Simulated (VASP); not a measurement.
# FeAs2 (P4/mmm) in VASP: single point with r2SCAN

Aim: the single point of FeAs2 with r2SCAN.

Everything below comes from runs of VASP 6.6.1. Logs are shortened: lines on timing, memory, paths and dates and some standing lists are left out, and cuts for length are marked.

### 1 The cell of the first run

Symmetry: P4/mmm, No. 123, tetragonal system. The conventional cell has a = 2.935 Å, b = 2.935 Å, c = 5.608 Å, α = 90.00°, β = 90.00°, γ = 90.00°. Within 3.4 Å of Fe (site symmetry 4/mmm) lie 8 As at 2.57 Å and 4 Fe at 2.94 Å. Within 3.4 Å of As (site symmetry 4mm) lie 4 Fe at 2.57 Å and 6 As at 2.58 to 3.03 Å.

### 2 Single point, r2SCAN

Contents of POSCAR:

```
FeAs2
1.0
    2.9353330000      0.0000000000      0.0000000000
    0.0000000000      2.9353330000      0.0000000000
    0.0000000000      0.0000000000      5.6081920000
Fe As
1 2
Direct
    0.0000000000      0.0000000000      0.0000000000
    0.5000000000      0.5000000000      0.2700000000
    0.5000000000      0.5000000000      0.7300000000
```

Contents of INCAR.step1:

```
ALGO     = Normal         # electronic algorithm
EDIFF    = 1E-4           # SCF threshold, eV
ENCUT    = 520            # plane-wave cutoff, eV
GGA      = PE             # functional
ISMEAR   = -1             # smearing method
LASPH    = T              # aspherical terms in the spheres
LCHARG   = F              # write CHGCAR
LREAL    = F              # projectors in reciprocal space
LWAVE    = T              # write WAVECAR
NBANDS   = 16             # bands
NELM     = 100            # most SCF steps
PREC     = Accurate       # precision mode
SIGMA    = 0.1            # smearing width, eV
```

Contents of INCAR.step2:

```
ALGO     = Normal         # electronic algorithm
EDIFF    = 1E-6           # SCF threshold, eV
ENCUT    = 520            # plane-wave cutoff, eV
ISIF     = 2              # what is computed and relaxed
ISMEAR   = -1             # smearing method
ISTART   = 1            
LASPH    = T              # aspherical terms in the spheres
LCHARG   = T              # write CHGCAR
LELF     = T              # ELF
LMIXTAU  = T            
LREAL    = F              # projectors in reciprocal space
LVHAR    = T            
LWAVE    = F              # write WAVECAR
METAGGA  = R2SCAN         # meta-GGA
NBANDS   = 16             # bands
NELM     = 100            # most SCF steps
PREC     = Accurate       # precision mode
SIGMA    = 0.1            # smearing width, eV
```

Contents of KPOINTS:

```
k-points
0
Gamma
  11 11 6
```

Potentials or basis: VASP PAW PBE potentials, release 64 (Fe, As).

Launch:

```sh
> cat potpaw_PBE.64/Fe/POTCAR potpaw_PBE.64/As/POTCAR > POTCAR
> cp INCAR.step1 INCAR
> mpirun -np 1 vasp_std > vasp.out
> cp INCAR.step2 INCAR
> mpirun -np 1 vasp_std > vasp.out
```

OUTCAR:

```text
EDIFF = 1E-6
   ENCUT = 520
   ISIF = 2
   ISMEAR = -1
   ISTART = 1
   LASPH = T
   LREAL = F
   METAGGA = R2SCAN
   NELM = 100
   PREC = Accurate

 ion  position               nearest neighbor table
   1  0.000  0.000  0.000-   2 2.57   3 2.57   2 2.57   3 2.57   2 2.57   3 2.57   2 2.57   3 2.57

   2  0.500  0.500  0.270-   1 2.57   1 2.57   1 2.57   1 2.57   3 2.58
   3  0.500  0.500  0.730-   1 2.57   1 2.57   1 2.57   1 2.57   2 2.58

  LATTYP: Found a simple tetragonal cell.
 ALAT       =     2.9353330000
 C/A-ratio  =     1.9105811845

  Lattice vectors:

 A1 = (   2.9353330000,   0.0000000000,   0.0000000000)
 A2 = (   0.0000000000,   2.9353330000,   0.0000000000)
 A3 = (   0.0000000000,   0.0000000000,   5.6081920000)

Analysis of symmetry for initial positions (statically):
=====================================================================
 Subroutine PRICEL returns:
 Original cell was already a primitive cell.

 Routine SETGRP: Setting up the symmetry group for a
 simple tetragonal supercell.

 Subroutine GETGRP returns: Found 16 space group operations
 (whereof 16 operations were pure point group operations)
 out of a pool of 16 trial point group operations.

The static configuration has the point symmetry D_4h.

Analysis of symmetry for dynamics (positions and initial velocities):
=====================================================================
 Subroutine PRICEL returns:
 Original cell was already a primitive cell.

 Routine SETGRP: Setting up the symmetry group for a
 simple tetragonal supercell.

 Subroutine GETGRP returns: Found 16 space group operations
 (whereof 16 operations were pure point group operations)
 out of a pool of 16 trial point group operations.

The dynamic configuration has the point symmetry D_4h.

 Subroutine INISYM returns: Found 16 space group operations
 (whereof 16 operations are pure point group operations),
 and found     1 'primitive' translations

----------------------------------------------------------------------------------------

                                     Primitive cell

  volume of cell :      48.3212

  direct lattice vectors                    reciprocal lattice vectors
     2.935333000  0.000000000  0.000000000     0.340676850  0.000000000  0.000000000
     0.000000000  2.935333000  0.000000000     0.000000000  0.340676850  0.000000000
     0.000000000  0.000000000  5.608192000     0.000000000  0.000000000  0.178310586

  length of vectors
[... 84 lines left out ...]
   EDIFF  = 0.1E-05   stopping-criterion for ELM
   LREAL  =      F    real-space projection
   EDIFFG = 0.1E-04   stopping-criterion for IOM
   NSW    =      0    number of steps for IOM
   IBRION =     -1    ionic relax: 0-MD 1-quasi-New 2-CG
   NFREE  =      0    steps in history (QN), initial steepest desc. (CG)
   ISIF   =      2    stress and relaxation
   ISYM   =      2    0-nonsym 1-usesym 2-fastsym
   POTIM  = 0.5000    time-step for ionic-motion
   TEBEG  =    0.0;   TEEND  =   0.0 temperature during run
   PSTRESS=    0.0 pullay stress
   NELECT =      18.0000    total number of electrons
   NUPDOWN=      -1.0000    fix difference up-down
   EMIN   =  10.00;   EMAX   =-10.00  energy-range for DOS
   EFERMI =   0.00;   METHOD = LEGACY
   ISMEAR =    -1;   SIGMA  =   0.10  broadening in eV -4-tet -1-fermi 0-gaus
   EFERMI_NEDOS =   21; number of points for ismear=-14 and -15
   IALGO  =     38    algorithm
   IMIX   =      4    mixing-type and parameters
     AMIX     =   0.40;   BMIX     =  1.00
     AMIX_MAG =   1.60;   BMIX_MAG =  1.00
  volume/ion in A,a.u.               =      16.11       108.70
  Fermi-wavevector in a.u.,A,eV,Ry     =   1.177931  2.225967 18.878370  1.387521
  Thomas-Fermi vector in A             =   2.314269
   LORBIT       =      0    0 simple, 1 ext, 2 COOP (PROOUT), +10 PAW based schemes
   METAGGA = R2SCAN    functional components
   LHFCALC =     F    Hartree Fock is set to
   AEXX    =    0.0000 exact exchange contribution
   IVDW    =     0    specifies the selected vdW correction
   LEPSILON=     F    determine dielectric tensor
   LRPA    =     F    only Hartree local field effects (RPA)
 non-spin polarized calculation
  energy-cutoff  :      520.00
  volume of cell :       48.32
 maximum number of plane-waves:      1332
 NGX is ok and might be reduce to    24
   NGX = 11   NGY = 11   NGZ = 21

 number of electron      18.0000003 magnetization

 Free energy of the ion-electron system (eV)
  ---------------------------------------------------
  ext. energy  EPLUGINS =         0.00000000
  ---------------------------------------------------
  free energy    TOTEN  =       -42.54536190 eV

  energy without entropy =      -42.43832925  energy(sigma->0) =      -42.49184558

 E-fermi :   6.6199     XC(G=0): -11.9481

 val. band max:        6.6178786078   @ k =   0.1818   0.0000   0.3333
 cond. band min:       6.6207629296   @ k =   0.3636   0.1818   0.1667
 fundamental gap:      0.0028843218
 Fermi energy:         6.6198868225

 k-point     1 :       0.0000    0.0000    0.0000
  band No.  band energies     occupation
      1      -8.9650      2.00000
      2      -5.7344      2.00000
      3      -1.4585      2.00000
      4       4.1941      2.00000
      5       5.2401      2.00000
      6       5.2401      2.00000
[... 433 lines left out ...]
      3      -0.2931      2.00000
      4       3.4300      2.00000
      5       4.4429      2.00000
      6       4.9695      2.00000
[... 8 lines left out ...]
     15      14.9887      0.00000
     16      17.0432      0.00000

 [... further k-points ...]

------------------------ aborting loop because EDIFF is reached ----------------------------------------

  FORCE on cell =-STRESS in cart. coord.  units (eV):
  Direction    XX          YY          ZZ          XY          YZ          ZX
  --------------------------------------------------------------------------------------
  -------------------------------------------------------------------------------------
  Total       -1.3627347     -1.3627347     -0.3247440      0.0000000      0.0000000      0.0000000
  in kB      -45.1839576    -45.1839576    -10.7674793      0.0000000      0.0000000      0.0000000
  external PRESSURE =     -33.7117982 kB  Pullay stress =       0.0000000 kB

 VOLUME and BASIS-vectors are now :
 -----------------------------------------------------------------------------
  energy-cutoff  :      520.00
  volume of cell :       48.32
      direct lattice vectors                 reciprocal lattice vectors
     2.935333000  0.000000000  0.000000000     0.340676850  0.000000000  0.000000000
     0.000000000  2.935333000  0.000000000     0.000000000  0.340676850  0.000000000
     0.000000000  0.000000000  5.608192000     0.000000000  0.000000000  0.178310586

 POSITION                                       TOTAL-FORCE (eV/Angst)
 -----------------------------------------------------------------------------------
      0.00000      0.00000      0.00000         0.000000      0.000000      0.000000
      1.46767      1.46767      1.51421         0.000000      0.000000     -1.973016
      1.46767      1.46767      4.09398         0.000000     -0.000000      1.973016
 -----------------------------------------------------------------------------------
    total drift:                                0.000000     -0.000000      0.000000

  FREE ENERGIE OF THE ION-ELECTRON SYSTEM (eV)
  ---------------------------------------------------
  free  energy   TOTEN  =       -42.5453619040 eV

  energy  without entropy=      -42.4383292518  energy(sigma->0) =      -42.49184558
```

Wall time 2.6 min (1 thread of AMD EPYC 7R13 (Zen 3), shared host); peak memory 0.18 GiB.

What came out:

```
Free energy            : -42.5454 eV
Pressure               : -3.4 GPa
Largest force          : 1.973 eV/Å
Band gap on the k mesh : zero (bands 9 and 10 overlap by 2.10 eV)
```

Forces on the atoms (eV/Å):
```
Fe   0.000  0.000  0.000
As   0.000  0.000 -1.973
As   0.000  0.000  1.973
```

Stress tensor (GPa, compression positive):
```
-4.52  0.00  0.00
 0.00 -4.52  0.00
 0.00  0.00 -1.08
```

Caveat: the cell stands under tension; the PAW data sets were made with another functional, which shifts forces and pressure a little; the run has no spin polarisation.
